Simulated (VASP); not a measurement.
Level of theory: r2SCAN meta-GGA with spin-orbit coupling, VASP's PBE PAW potentials (set 64) (plane waves; VASP).

The input files of a VASP run:

### KPOINTS
```
Automatic
0
G
 8 8 6
```

KPOINTS_OPT:
```
k-points along high-symmetry lines
5
Line-mode
Reciprocal
  0.000000   0.000000   0.000000 ! GAMMA
  0.500000   0.000000   0.000000 ! M

  0.500000   0.000000   0.000000 ! M
  0.333333   0.333333   0.000000 ! K

  0.333333   0.333333   0.000000 ! K
  0.000000   0.000000   0.000000 ! GAMMA

  0.000000   0.000000   0.000000 ! GAMMA
  0.000000   0.000000   0.500000 ! A

  0.000000   0.000000   0.500000 ! A
  0.500000   0.000000   0.500000 ! L

  0.500000   0.000000   0.500000 ! L
  0.333333   0.333333   0.500000 ! H

  0.333333   0.333333   0.500000 ! H
  0.000000   0.000000   0.500000 ! A

  0.500000   0.000000   0.500000 ! L
  0.500000   0.000000   0.000000 ! M

  0.333333   0.333333   0.500000 ! H
  0.333333   0.333333   0.000000 ! K
```

POSCAR:
```
Al3Ni2
1
    1.9963644474    -3.4578051094    -0.0000000000
    1.9963644474     3.4578051094     0.0000000000
    0.0000000000     0.0000000000     4.8710970399
Al Ni
3 2
Direct
  0.0000000000   1.0000000000   0.0000000000
  0.3333330000   0.6666670000   0.6481235214
  0.6666670000   0.3333330000   0.3518764786
  0.3333330000   0.6666670000   0.1464563357
  0.6666670000   0.3333330000   0.8535436643
```

INCAR:
```
NELM  =  100
MAGMOM  =  0 0 0 0 0 0 0 0 0 0 0 0 0 0 0
ISMEAR  =  0
LREAL  =  .False.
LMAXMIX  =  4
LASPH  =  .True.   ! aspherical one-centre terms
GGA_COMPAT  =  .False.
SIGMA  =  0.05   ! width (eV)
METAGGA  =  R2SCAN
LSORBIT  =  .True.
LCHARG  =  .False.
ENCUT  =  400   ! plane-wave cut-off (eV)
SYSTEM  =  Al3Ni2
EDIFF  =  1E-6
LMIXTAU  =  .True.
ALGO  =  Normal   ! blocked Davidson
LWAVE  =  .False.
PREC  =  Accurate
```

POTCAR, in this order: Al Ni (PBE.64 set). Program: vasp_ncl.

The resulting files:

OSZICAR:
```
       N       E                     dE             d eps       ncg     rms          rms(c)
DAV:   1     0.135940240477E+03    0.13594E+03   -0.10530E+04  3600   0.144E+03
DAV:   2    -0.416115234275E+02   -0.17755E+03   -0.17249E+03  3604   0.336E+02
DAV:   3    -0.530780708535E+02   -0.11467E+02   -0.11030E+02  4040   0.109E+02
DAV:   4    -0.534411572273E+02   -0.36309E+00   -0.36073E+00  4352   0.172E+01
DAV:   5    -0.534524963450E+02   -0.11339E-01   -0.11329E-01  4484   0.303E+00    0.180E+01
DAV:   6    -0.551788912651E+02   -0.17264E+01   -0.90411E+01  4064   0.183E+02    0.247E+01
DAV:   7    -0.474001280747E+02    0.77788E+01   -0.25110E+01  4332   0.106E+02    0.321E+00
DAV:   8    -0.474199058927E+02   -0.19778E-01   -0.36640E+00  5204   0.244E+01    0.350E+00
DAV:   9    -0.473557780049E+02    0.64128E-01   -0.30571E-01  4420   0.101E+01    0.150E+00
DAV:  10    -0.473592900255E+02   -0.35120E-02   -0.68404E-02  4524   0.404E+00    0.782E-01
DAV:  11    -0.473578958174E+02    0.13942E-02   -0.15386E-02  4312   0.232E+00    0.224E-01
DAV:  12    -0.473584677451E+02   -0.57193E-03   -0.22082E-03  4180   0.476E-01    0.178E-01
DAV:  13    -0.473583567500E+02    0.11100E-03   -0.75848E-04  4676   0.478E-01    0.510E-02
DAV:  14    -0.473583503640E+02    0.63860E-05   -0.16187E-04  4280   0.207E-01    0.504E-02
DAV:  15    -0.473583600338E+02   -0.96698E-05   -0.13201E-04  4112   0.217E-01    0.108E-02
DAV:  16    -0.473583609182E+02   -0.88437E-06   -0.65222E-06  3904   0.252E-02
   1 F= -.47358361E+02 E0= -.47357632E+02  d E =-.145735E-02  mag=    -0.0000     0.0000    -0.0000
       N       E                     dE             ncg
```

File OUTCAR:
```
------------------------ aborting loop because EDIFF is reached ----------------------------------------
  FORCE on cell =-STRESS in cart. coord.  units (eV):
  Direction    XX          YY          ZZ          XY          YZ          ZX
  --------------------------------------------------------------------------------------
  Total        0.0493395      0.0493395      0.0597656     -0.0000000     -0.0000000     -0.0000000
  in kB        1.1754614      1.1754617      1.4238521     -0.0000000     -0.0000000     -0.0000000
  external PRESSURE =       1.2582584 kB  Pullay stress =       0.0000000 kB
  volume of cell :       67.25
      direct lattice vectors                 reciprocal lattice vectors
     1.996364447 -3.457805109  0.000000000     0.250455272 -0.144600399  0.000000000
     1.996364447  3.457805109  0.000000000     0.250455272  0.144600399  0.000000000
     0.000000000  0.000000000  4.871097040     0.000000000  0.000000000  0.205292564
 POSITION                                       TOTAL-FORCE (eV/Angst)
 -----------------------------------------------------------------------------------
      0.00000      0.00000      0.00000        -0.000000     -0.000000      0.000000
      1.99636      1.15260      3.15707        -0.000000      0.000000      0.002497
      1.99636     -1.15260      1.71402        -0.000000     -0.000000     -0.002497
      1.99636      1.15260      0.71340         0.000000      0.000000      0.015443
      1.99636     -1.15260      4.15769         0.000000      0.000000     -0.015443
 -----------------------------------------------------------------------------------
    total drift:                                0.000000     -0.000000      0.000000
  FREE ENERGIE OF THE ION-ELECTRON SYSTEM (eV)
  ---------------------------------------------------
  free  energy   TOTEN  =       -47.3583609182 eV

  energy  without entropy=      -47.3569035667  energy(sigma->0) =      -47.35763224

 Ion:    1  E_soc:     -0.0002020

 Ion:    2  E_soc:     -0.0001683

 Ion:    3  E_soc:     -0.0001683

 Ion:    4  E_soc:     -0.0133475

 Ion:    5  E_soc:     -0.0133475
```
(Selected blocks of OUTCAR.)

The compound is Al3Ni2 in the sg164 structure. It was relaxed first.
